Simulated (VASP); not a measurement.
Output of a VASP run:

File OSZICAR:
```
       N       E                     dE             d eps       ncg     rms          rms(c)
DAV:   1    -0.332337008377E+02   -0.33234E+02   -0.21555E-05  2915   0.189E-01    0.207E-03
DAV:   2    -0.332337013236E+02   -0.48589E-06   -0.82301E-06  2019   0.719E-02    0.116E-03
DAV:   3    -0.332337021964E+02   -0.87281E-06   -0.84830E-06  2036   0.177E-02    0.145E-03
DAV:   4    -0.332337022132E+02   -0.16833E-07   -0.33090E-07  1162   0.464E-03
   1 F= -.33233702E+02 E0= -.33233653E+02  d E =-.146169E-03
```

OUTCAR:
```
------------------------ aborting loop because EDIFF is reached ----------------------------------------
  FORCE on cell =-STRESS in cart. coord.  units (eV):
  Direction    XX          YY          ZZ          XY          YZ          ZX
  --------------------------------------------------------------------------------------
  Total       -2.0879666     -0.9722892     -0.2490020      0.0000000      0.0000000      0.0000000
  in kB       -7.5399991     -3.5111000     -0.8991881      0.0000000      0.0000000      0.0000000
  external PRESSURE =      -3.9834291 kB  Pullay stress =       0.0000000 kB
  volume of cell :      443.67
      direct lattice vectors                 reciprocal lattice vectors
     4.070648711  0.000000000  0.000000000     0.245661090  0.000000000  0.000000000
     0.000000000  4.070648711  0.000000000     0.000000000  0.245661090  0.000000000
     0.000000000  0.000000000 26.775375857     0.000000000  0.000000000  0.037347748
 POSITION                                       TOTAL-FORCE (eV/Angst)
 -----------------------------------------------------------------------------------
      1.01766      2.03532      8.29918        -0.000000      0.000000     -0.007982
      1.01766      0.00000      9.76921        -0.000000     -0.000000     -0.018881
      3.05299      0.00000     11.21271        -0.000000     -0.000000      0.008526
      3.05299      2.03532     12.66660         0.000000     -0.000000     -0.007913
      1.01766      2.03532     14.10878        -0.000000     -0.000000      0.007913
      1.01766      0.00000     15.56266         0.000000     -0.000000     -0.008526
      3.05299      0.00000     17.00617        -0.000000     -0.000000      0.018881
      3.05299      2.03532     18.47619        -0.000000     -0.000000      0.007982
 -----------------------------------------------------------------------------------
    total drift:                               -0.000000      0.000000      0.000000
  FREE ENERGIE OF THE ION-ELECTRON SYSTEM (eV)
  ---------------------------------------------------
  free  energy   TOTEN  =       -33.2337022132 eV

  energy  without entropy=      -33.2335560447  energy(sigma->0) =      -33.23365349

 total charge

# of ion       s       p       d       tot
------------------------------------------
    1        1.263   0.917   9.985  12.165
    2        1.148   1.203  10.011  12.362
    3        1.157   1.161  10.017  12.334
    4        1.152   1.183  10.013  12.349
    5        1.152   1.183  10.013  12.349
    6        1.157   1.161  10.017  12.334
    7        1.148   1.203  10.011  12.362
    8        1.263   0.917   9.985  12.165
--------------------------------------------------
tot          9.440   8.929  80.053  98.421
```
(Selected blocks of OUTCAR.)

POSCAR:
```
Ge(100) slab
1
    4.0706487112     0.0000000000     0.0000000000
    0.0000000000     4.0706487112     0.0000000000
    0.0000000000     0.0000000000    26.7753758574
Ge
8
Direct
  0.2500000000   0.5000000000   0.3099557295
  0.2500000000   0.0000000000   0.3648579131
  0.7500000000   0.0000000000   0.4187696562
  0.7500000000   0.5000000000   0.4730688267
  0.2500000000   0.5000000000   0.5269311733
  0.2500000000   0.0000000000   0.5812303438
  0.7500000000   1.0000000000   0.6351420869
  0.7500000000   0.5000000000   0.6900442705
```

Problem. Reconstruct the remaining input files.

Solution. One answer among several that fit: the input of the run itself, PBE GGA, plane waves, VASP's PBE PAW potentials (set 64).

**INCAR**
```
SYSTEM = Ge(100) slab
PREC = Normal
ENCUT = 400
EDIFF = 1E-6
NELM = 100
ALGO = Normal
LREAL = .FALSE.
LASPH = .TRUE.
ISMEAR = 1
SIGMA = 0.1
GGA = PE
LMAXMIX = 4
LWAVE = .FALSE.
LCHARG = .FALSE.
NELMIN = 4
LDIPOL = .TRUE.
IDIPOL = 3
DIPOL = 0.5 0.5 0.5
LVHAR = .TRUE.
LORBIT = 11
```

File KPOINTS:
```
Automatic mesh
0
Gamma
7 7 1
0 0 0
```

POTCAR, in this order: Ge_d (PBE.64 set). Program: vasp_std. Read from the step before: WAVECAR.

The cell is a thin slab with vacuum, built from Ge (diamond): (100) face.
